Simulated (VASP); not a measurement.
All values below come from PBEsol GGA, VASP's PBE PAW potentials (set 64) (plane waves; VASP).

The input files of a VASP run:

INCAR:
```
GGA = PS   ! PBEsol
NELM = 100
EDIFFG = -0.02   ! ionic stop
LREAL = .FALSE.   ! projection in real space or not
IBRION = 2   ! conjugate gradients
LCHARG = .FALSE.
NSW = 60   ! most ionic steps
LMAXMIX = 4   ! l cut-off of mixed one-centre charges
ISIF = 3
LWAVE = .FALSE.
SYSTEM = CsPbI3
SIGMA = 0.05   ! width (eV)
ISMEAR = 0
LASPH = .TRUE.
EDIFF = 1E-6   ! SCF stop (eV)
ENCUT = 520
PREC = Accurate
ALGO = Normal   ! blocked Davidson
```

### KPOINTS
```
Regular mesh
0
G
 4 4 4
```

### POSCAR
```
CsPbI3
1
    6.2082942943    -0.0000000000     0.0000000000
   -0.0000000000     6.2082942943     0.0000000000
    0.0000000000    -0.0000000000     6.2082942943
Cs Pb I
1 1 3
Direct
  0.0000000000   0.0000000000   0.0000000000
  0.5000000000   0.5000000000   0.5000000000
  0.5000000000   0.0000000000   0.5000000000
  0.0000000000   0.5000000000   0.5000000000
  0.5000000000   0.5000000000   0.0000000000
```

POTCAR, in this order: Cs_sv Pb_d I (PBE.64 set). Program: vasp_std.

Q: What will the output report for the number of irreducible k-points (NKPTS), largest plane-wave count, number of space-group operations, FFT grid (NGX, NGY, NGZ)?

A: 
The number of irreducible k-points (NKPTS) is 10 and the largest plane-wave count comes out as 6488. The number of space-group operations is 48 and the FFT grid (NGX, NGY, NGZ) comes out as 48 × 48 × 48.

The compound is CsPbI3 in the cubic perovskite structure, the ideal cubic form; the compound distorts at low or room temperature. This run relaxes it. Symmetry was kept, so distortions that lower it aren't found. The start is the result of an earlier pass.
